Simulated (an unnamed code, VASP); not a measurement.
# PtSe2 in two plane-wave programs

One calculation is typed for both programs; each brings its own data sets. How far apart do they land? The cell is taken from a series of runs on this material, whose earlier steps may have relaxed, scaled, displaced or heated it; both programs get it as it stands.

Calculated with the unnamed code; plane waves, with VASP 6.6.1 beside it; PBE.

## Step 1: Set-up

The cell holds 3 atoms: 1 Pt and 2 Se. Its edges and angles: a = 3.599 Å, b = 3.599 Å, c = 30.460 Å, α = 90.0°, β = 90.0°, γ = 120.0°. Vacuum lies along c.

As a file:

```xyz
3
Lattice="3.5993 0.0000 0.0000 -1.7996 3.1171 0.0000 0.0000 0.0000 30.4600" Properties=species:S:1:pos:R:3
Pt    0.0000    2.0781   10.0000
Se    1.7996    1.0390   11.4950
Se    1.7996    1.0390    8.5050
```

## Step 2: VASP: zone-centre phonons, PBE

Second derivatives magnify differences that forces hide, and they need a tight electronic threshold.

Lines of VASP's logs that name or quote its potential files are left out.

File INCAR:

```
SYSTEM = PtSe2
PREC = Accurate
ENCUT = 500
EDIFF = 1E-08
NELM = 120
ISMEAR = 1
SIGMA = 0.2
LREAL = .FALSE.
ALGO = Normal
GGA = PE
NBANDS = 17
LASPH = .TRUE.
LORBIT = 11
LWAVE = .FALSE.
LCHARG = .FALSE.
ISIF = 2
IBRION = 8
GGA_COMPAT = .FALSE.
NELMDL = -8
KPAR = 2
```

File POSCAR:

```
PtSe2
1.0
    3.5992957532      0.0000000000      0.0000000000
   -1.7996478766      3.1170815580      0.0000000000
    0.0000000000      0.0000000000     30.4600000000
Pt Se
1 2
Direct
    0.3333333333      0.6666666667      0.3282994091
    0.6666666666      0.3333333334      0.3773810872
    0.6666666666      0.3333333334      0.2792177310
```

File KPOINTS:

```
Automatic mesh
0
Gamma
15 15 1
0 0 0
```

Potentials, in the order of the species: Pt and Se (PBE family, release 64).

Command:

```bash
mpirun -np 2 vasp_std
```

Numbers of over 12 decimals in the logs are rounded to 6 here.

The log of the run:

```text
[banner, memory and clock lines left out]
running    2 mpi-ranks, on    1 nodes
 distrk:  each k-point on    1 cores,    2 groups
 distr:  one band on    1 cores,    1 groups

 POSCAR found type information on POSCAR PtSe
 POSCAR found :  2 types and       3 ions
 LDA part: xc-table for (Slater+PW92), standard interpolation
 POSCAR, INCAR and KPOINTS ok, starting setup
 FFT: planning ... GRIDC
 FFT: planning ... GRID_SOFT
 FFT: planning ... GRID
 WAVECAR not read
 entering main loop
       N       E                     dE             d eps       ncg     rms          rms(c)
DAV:   1     0.169733674601E+03    0.16973E+03   -0.66635E+03   918   0.877E+02
DAV:   2     0.524948223572E+01   -0.16448E+03   -0.15664E+03  1511   0.156E+02
DAV:   3    -0.131847972752E+02   -0.18434E+02   -0.18249E+02  1167   0.664E+01
DAV:   4    -0.135086084959E+02   -0.32381E+00   -0.32181E+00  1217   0.103E+01
DAV:   5    -0.135137581668E+02   -0.51497E-02   -0.51497E-02  1301   0.126E+00
DAV:   6    -0.135138719147E+02   -0.11375E-03   -0.11375E-03  1271   0.164E-01
DAV:   7    -0.135138748479E+02   -0.29331E-05   -0.29329E-05  1387   0.221E-02
DAV:   8    -0.135138749109E+02   -0.63010E-07   -0.63158E-07  1272   0.239E-03    0.128E+01
DAV:   9    -0.131526403526E+02    0.36123E+00   -0.43550E+00  1227   0.162E+01    0.835E+00
DAV:  10    -0.130577739225E+02    0.94866E-01   -0.19464E+00  1122   0.130E+01    0.353E+00
DAV:  11    -0.129295348304E+02    0.12824E+00   -0.36679E-01  1096   0.524E+00    0.405E-01
DAV:  12    -0.129296611308E+02   -0.12630E-03   -0.27500E-02  1203   0.113E+00    0.206E-01
DAV:  13    -0.129295787955E+02    0.82335E-04   -0.95113E-04  1215   0.219E-01    0.117E-01
DAV:  14    -0.129295476766E+02    0.31119E-04   -0.11342E-04  1200   0.714E-02    0.445E-02
[...]
DAV:  22    -0.129296222279E+02   -0.18874E-05   -0.54696E-08  1018   0.118E-03    0.196E-04
DAV:  23    -0.129296233731E+02   -0.11452E-05   -0.23130E-08   965   0.328E-04    0.194E-04
DAV:  24    -0.129296240059E+02   -0.63277E-06   -0.18904E-08   902   0.242E-04    0.134E-04
DAV:  25    -0.129296241509E+02   -0.14505E-06   -0.58075E-10   984   0.177E-04    0.539E-05
DAV:  26    -0.129296243472E+02   -0.19625E-06   -0.15392E-09   954   0.104E-04    0.251E-05
DAV:  27    -0.129296243839E+02   -0.36769E-07    0.64254E-10   975   0.498E-05    0.224E-05
DAV:  28    -0.129296244347E+02   -0.50787E-07    0.52546E-10   927   0.496E-05    0.270E-05
DAV:  29    -0.129296244405E+02   -0.57507E-08    0.81296E-10   829   0.173E-05
   1 F= -.12929624E+02 E0= -.12930922E+02  d E =0.389300E-02
 Linear response reoptimize wavefunctions to high precision
DAV:   1    -0.129296244447E+02   -0.42171E-08    0.78968E-10   787   0.206E-05
DAV:   2    -0.129296244447E+02   -0.35470E-10    0.81015E-10   934   0.429E-06
 Linear response DOF=           4
 Linear response progress:
  Degree of freedom:   1/  4
       N       E                     dE             d eps       ncg     rms          rms(c)
RMM:   1    -0.256666927025E+00   -0.25667E+00   -0.27658E-01  6939   0.326E+00
RMM:   2    -0.251405266247E+00    0.52617E-02   -0.71219E-03  5969   0.487E-01    0.182E-01
RMM:   3    -0.251439173687E+00   -0.33907E-04   -0.36574E-04  5855   0.113E-01    0.110E-01
RMM:   4    -0.252065123088E+00   -0.62595E-03   -0.54983E-04  6159   0.127E-01    0.223E-02
RMM:   5    -0.252032612838E+00    0.32510E-04   -0.29692E-05  6168   0.343E-02    0.868E-03
RMM:   6    -0.252030088371E+00    0.25245E-05   -0.55062E-06  6346   0.119E-02    0.166E-03
RMM:   7    -0.252017389134E+00    0.12699E-04   -0.57539E-06  6549   0.542E-03    0.995E-04
RMM:   8    -0.252009305001E+00    0.80841E-05   -0.62352E-06  6439   0.162E-03    0.178E-04
RMM:   9    -0.252007974156E+00    0.13308E-05   -0.87055E-07  6962   0.414E-04    0.902E-05
RMM:  10    -0.252007199710E+00    0.77445E-06   -0.27998E-07  6681   0.180E-04    0.259E-05
RMM:  11    -0.252007507626E+00   -0.30792E-06   -0.14591E-07  7179   0.636E-05    0.154E-05
RMM:  12    -0.252007740400E+00   -0.23277E-06    0.10185E-08  6786   0.355E-05    0.313E-06
RMM:  13    -0.252007798382E+00   -0.57981E-07   -0.11310E-08  7014   0.220E-05    0.143E-06
RMM:  14    -0.252007780099E+00    0.18283E-07    0.27698E-09  6376   0.173E-05    0.355E-07
RMM:  15    -0.252007782795E+00   -0.26961E-08    0.34668E-09  5401   0.165E-05    0.155E-07
 first order change of Fermi-energy  -0.98032E-05
 force on displaced ion       1 direction 1 :  -4.253  -0.002   0.000
 Linear response progress:
  Degree of freedom:   2/  4
       N       E                     dE             d eps       ncg     rms          rms(c)
RMM:   1    -0.292996101330E+00   -0.29300E+00   -0.25868E-01  1736   0.322E+00
RMM:   2    -0.286526131423E+00    0.64700E-02   -0.74002E-03  1457   0.543E-01    0.238E-01
RMM:   3    -0.286682179048E+00   -0.15605E-03   -0.14838E-03  1641   0.163E-01    0.156E-01
RMM:   4    -0.286358288452E+00    0.32389E-03   -0.72649E-04  1615   0.105E-01    0.108E-01
RMM:   5    -0.286708432894E+00   -0.35014E-03   -0.20049E-04  1605   0.780E-02    0.823E-03
RMM:   6    -0.286707656870E+00    0.77602E-06   -0.50918E-06  1619   0.137E-02    0.450E-03
RMM:   7    -0.286702977793E+00    0.46791E-05   -0.23940E-06  1592   0.783E-03    0.111E-03
RMM:   8    -0.286698972693E+00    0.40051E-05   -0.33575E-07  1594   0.241E-03    0.690E-04
RMM:   9    -0.286695482290E+00    0.34904E-05   -0.22055E-07  1634   0.102E-03    0.152E-04
RMM:  10    -0.286696313376E+00   -0.83109E-06   -0.75861E-08  1632   0.244E-04    0.108E-04
RMM:  11    -0.286697022072E+00   -0.70870E-06   -0.38711E-07  1624   0.312E-04    0.542E-05
RMM:  12    -0.286697116412E+00   -0.94340E-07   -0.13524E-06  1694   0.188E-04    0.415E-05
RMM:  13    -0.286696736812E+00    0.37960E-06   -0.38986E-07  1693   0.127E-04    0.174E-05
RMM:  14    -0.286696684660E+00    0.52152E-07   -0.19906E-07  1730   0.119E-04    0.138E-05
RMM:  15    -0.286696681454E+00    0.32067E-08    0.76545E-08  1728   0.704E-05    0.611E-06
 first order change of Fermi-energy   0.19110E-03
 force on displaced ion       1 direction 3 :  -0.000   0.000  -5.952
 Linear response progress:
  Degree of freedom:   3/  4
       N       E                     dE             d eps       ncg     rms          rms(c)
RMM:   1    -0.737864421284E-01   -0.73786E-01    0.50780E-02  9269   0.148E+00
RMM:   2    -0.730506456784E-01    0.73580E-03   -0.21481E-03  5917   0.234E-01    0.925E-02
RMM:   3    -0.729997978215E-01    0.50848E-04   -0.87656E-05  6261   0.526E-02    0.532E-02
RMM:   4    -0.730143954083E-01   -0.14598E-04   -0.23081E-05  6576   0.340E-02    0.779E-03
RMM:   5    -0.730248318606E-01   -0.10436E-04   -0.48043E-07  6826   0.721E-03    0.180E-03
RMM:   6    -0.730244513536E-01    0.38051E-06    0.11298E-07  6994   0.213E-03    0.674E-04
RMM:   7    -0.730242625076E-01    0.18885E-06    0.51658E-07  6902   0.650E-04    0.412E-04
RMM:   8    -0.730238802976E-01    0.38221E-06    0.37088E-07  6870   0.419E-04    0.785E-05
RMM:   9    -0.730239557128E-01   -0.75415E-07    0.11338E-07  7045   0.118E-04    0.339E-05
RMM:  10    -0.730240152279E-01   -0.59515E-07    0.31305E-08  6942   0.528E-05    0.151E-05
RMM:  11    -0.730240465121E-01   -0.31284E-07    0.82819E-09  6931   0.322E-05    0.460E-06
RMM:  12    -0.730240532396E-01   -0.67275E-08    0.13355E-09  7016   0.185E-05    0.198E-06
 first order change of Fermi-energy   0.40662E-04
 force on displaced ion       2 direction 1 :  -2.647  -0.001   0.000
 Linear response progress:
  Degree of freedom:   4/  4
       N       E                     dE             d eps       ncg     rms          rms(c)
RMM:   1    -0.117733494270E+00   -0.11773E+00    0.54031E-02  2019   0.145E+00
RMM:   2    -0.116869536240E+00    0.86396E-03   -0.20827E-03  1479   0.252E-01    0.216E-01
RMM:   3    -0.116685232859E+00    0.18430E-03   -0.36520E-04  1620   0.852E-02    0.128E-01
RMM:   4    -0.116729795031E+00   -0.44562E-04   -0.61934E-04  1682   0.964E-02    0.975E-02
RMM:   5    -0.116467396272E+00    0.26240E-03   -0.15389E-04  1640   0.507E-02    0.836E-03
RMM:   6    -0.116478576145E+00   -0.11180E-04   -0.35719E-06  1636   0.104E-02    0.378E-03
RMM:   7    -0.116483935975E+00   -0.53598E-05   -0.99220E-07  1625   0.520E-03    0.182E-03
RMM:   8    -0.116483849394E+00    0.86580E-07   -0.19816E-07  1635   0.174E-03    0.520E-04
RMM:   9    -0.116483860590E+00   -0.11195E-07   -0.53489E-08  1648   0.578E-04    0.182E-04
RMM:  10    -0.116484430588E+00   -0.57000E-06   -0.67862E-08  1657   0.278E-04    0.101E-04
RMM:  11    -0.116485806973E+00   -0.13764E-05   -0.24767E-07  1624   0.313E-04    0.563E-05
RMM:  12    -0.116486713353E+00   -0.90638E-06   -0.85499E-07  1715   0.237E-04    0.287E-05
RMM:  13    -0.116487020228E+00   -0.30688E-06   -0.50285E-07  1677   0.114E-04    0.176E-05
RMM:  14    -0.116487114620E+00   -0.94392E-07   -0.80882E-08  1718   0.812E-05    0.762E-06
RMM:  15    -0.116487136948E+00   -0.22327E-07   -0.11875E-07  1711   0.444E-05    0.512E-06
RMM:  16    -0.116487157405E+00   -0.20458E-07   -0.81743E-08  1699   0.410E-05    0.306E-06
RMM:  17    -0.116487161496E+00   -0.40903E-08   -0.33722E-08  1667   0.332E-05    0.291E-06
 first order change of Fermi-energy  -0.77197E+00
 force on displaced ion       2 direction 3 :  -0.000   0.000  -6.967
 Linear response finished
```

Parts of OUTCAR (step 2):

```text
ion  position               nearest neighbor table
   1  0.333  0.667  0.328-   3 2.56   2 2.56   3 2.56   2 2.56   3 2.56   2 2.56
   2  0.667  0.333  0.377-   1 2.56   1 2.56   1 2.56
   3  0.667  0.333  0.279-   1 2.56   1 2.56   1 2.56

  LATTYP: Found a hexagonal cell.
 ALAT       =     3.5992957532
 C/A-ratio  =     8.4627666323

 Subroutine GETGRP returns: Found 12 space group operations
 (whereof  6 operations were pure point group operations)

The static configuration has the point symmetry C_3v.
 The point group associated with its full space group is D_3h.

 Found     27 irreducible k-points:

   k-points           NKPTS =     27   k-points in BZ     NKDIM =     27   number of bands    NBANDS=     17

   dimension x,y,z NGX =    28 NGY =   28 NGZ =  224
   dimension x,y,z NGXF=    56 NGYF=   56 NGZF=  448

   ENCUT  =  500.0 eV  36.75 Ry    6.06 a.u.   6.56  6.56 55.54*2*pi/ulx,y,z

   NELECT =      22.0000    total number of electrons

 k-points in reciprocal lattice and weights: Automatic mesh
   0.00000000  0.00000000  0.00000000       0.004
   0.06666667 -0.00000000  0.00000000       0.027
   0.13333333 -0.00000000  0.00000000       0.027
   0.20000000 -0.00000000  0.00000000       0.027
   0.26666667 -0.00000000  0.00000000       0.027
   0.33333333 -0.00000000  0.00000000       0.027
   0.40000000 -0.00000000  0.00000000       0.027
   0.46666667 -0.00000000  0.00000000       0.027
   0.06666667  0.06666667  0.00000000       0.027
[...]
0.33333333  0.26666667  0.00000000       0.053
   0.33333333  0.33333333  0.00000000       0.009

 average (electrostatic) potential at core
       1 -77.3437       2 -62.0635       3 -62.0635

  Total        0.3967143      0.3967143     -0.0103413      0.0000000      0.0000000      0.0000000
  in kB        1.8599138      1.8599138     -0.0484829      0.0000000      0.0000000      0.0000000
  external PRESSURE =       1.2237816 kB  Pullay stress =       0.0000000 kB

  energy-cutoff  :      500.00
  volume of cell :      341.74
      direct lattice vectors                 reciprocal lattice vectors
     3.599295753  0.000000000  0.000000000     0.277832128  0.160406454  0.000000000
    -1.799647877  3.117081558  0.000000000     0.000000000  0.320812908  0.000000000
     0.000000000  0.000000000 30.460000000     0.000000000  0.000000000  0.032829941

 POSITION                                       TOTAL-FORCE (eV/Angst)
 -----------------------------------------------------------------------------------
     -0.00000      2.07805     10.00000        -0.000000     -0.000000      0.000000
      1.79965      1.03903     11.49503         0.000000      0.000000      0.000862
      1.79965      1.03903      8.50497         0.000000      0.000000     -0.000862
 -----------------------------------------------------------------------------------
    total drift:                                0.000000     -0.000000     -0.000007

 Eigenvectors and eigenvalues of the dynamical matrix
 ----------------------------------------------------

   1 f  =    5.821549 THz    36.577869 2PiTHz  194.185963 cm-1    24.075980 meV
             X         Y         Z           dx          dy          dz
     -0.000000  2.078054 10.000000    -0.000000   -0.000000   -0.000000
      1.799648  1.039027 11.495028    -0.000000   -0.000000   -0.707107
      1.799648  1.039027  8.504972     0.000000    0.000000    0.707107

   2 f  =    4.086313 THz    25.675062 2PiTHz  136.304731 cm-1    16.899625 meV
             X         Y         Z           dx          dy          dz
     -0.000000  2.078054 10.000000    -0.000000   -0.000000    0.668266
      1.799648  1.039027 11.495028    -0.000000   -0.000000   -0.526032
      1.799648  1.039027  8.504972     0.000000    0.000000   -0.526032

   3 f  =    3.451191 THz    21.684470 2PiTHz  115.119325 cm-1    14.272971 meV
             X         Y         Z           dx          dy          dz
     -0.000000  2.078054 10.000000     0.668844   -0.000010   -0.000000
      1.799648  1.039027 11.495028    -0.525665    0.000007   -0.000000
      1.799648  1.039027  8.504972    -0.525665    0.000007   -0.000000

   4 f  =    3.451191 THz    21.684470 2PiTHz  115.119325 cm-1    14.272971 meV
             X         Y         Z           dx          dy          dz
     -0.000000  2.078054 10.000000    -0.000010   -0.668844   -0.000000
      1.799648  1.039027 11.495028     0.000007    0.525665    0.000000
      1.799648  1.039027  8.504972     0.000007    0.525665    0.000000

   5 f  =    3.131312 THz    19.674617 2PiTHz  104.449342 cm-1    12.950062 meV
             X         Y         Z           dx          dy          dz
     -0.000000  2.078054 10.000000     0.000000    0.000000   -0.000000
      1.799648  1.039027 11.495028     0.707107   -0.000090   -0.000000
      1.799648  1.039027  8.504972    -0.707107    0.000090   -0.000000

   6 f  =    3.131312 THz    19.674617 2PiTHz  104.449342 cm-1    12.950062 meV
             X         Y         Z           dx          dy          dz
     -0.000000  2.078054 10.000000     0.000000    0.000000   -0.000000
      1.799648  1.039027 11.495028    -0.000090   -0.707107   -0.000000
      1.799648  1.039027  8.504972     0.000090    0.707107   -0.000000

   7 f/i=    0.000044 THz     0.000274 2PiTHz    0.001456 cm-1     0.000181 meV
             X         Y         Z           dx          dy          dz
     -0.000000  2.078054 10.000000    -0.625220   -0.402178    0.000000
      1.799648  1.039027 11.495028    -0.397758   -0.255861    0.000000
      1.799648  1.039027  8.504972    -0.397758   -0.255861    0.000000

   8 f/i=    0.000044 THz     0.000274 2PiTHz    0.001456 cm-1     0.000181 meV
             X         Y         Z           dx          dy          dz
     -0.000000  2.078054 10.000000    -0.402178    0.625220   -0.000000
      1.799648  1.039027 11.495028    -0.255861    0.397758   -0.000000
      1.799648  1.039027  8.504972    -0.255861    0.397758   -0.000000

   9 f/i=    0.003228 THz     0.020281 2PiTHz    0.107671 cm-1     0.013350 meV
             X         Y         Z           dx          dy          dz
     -0.000000  2.078054 10.000000     0.000000   -0.000000   -0.743922
      1.799648  1.039027 11.495028     0.000000   -0.000000   -0.472536
      1.799648  1.039027  8.504972     0.000000   -0.000000   -0.472536

 ELASTIC MODULI CONTR FROM IONIC RELAXATION (kBar)
 Direction    XX          YY          ZZ          XY          YZ          ZX
 --------------------------------------------------------------------------------
 XX        -158.1117    -77.3996   -164.2293     -0.0000     -0.0000     -0.0000
 YY         -77.3996   -158.1117   -164.2293     -0.0000      0.0000     -0.0000
 ZZ        -164.2293   -164.2293   -229.0443     -0.0000      0.0000     -0.0000
 XY          -0.0000     -0.0000     -0.0000    -40.3561     -0.0000     -0.0000
 YZ          -0.0000      0.0000      0.0000     -0.0000    -61.7550      0.0000
 ZX          -0.0000     -0.0000     -0.0000     -0.0000      0.0000    -64.2185
 --------------------------------------------------------------------------------
```

(Part 1 of 2 ends here.)

[Lines on the potential files, build, host, timing and source positions are cut from VASP's logs without a mark.]

[Logs are printed without paths, hosts, clocks, repeated set-up lines and the standing remarks that a program may print on its own settings, such as how far it seeks lower states.]

[Hosts, paths, dates, database ids (printed as entryN), source tags and the programs' standing remarks are cut or masked in the printed files.]

[VASP runs that did not converge can be left out without a line of their own.]
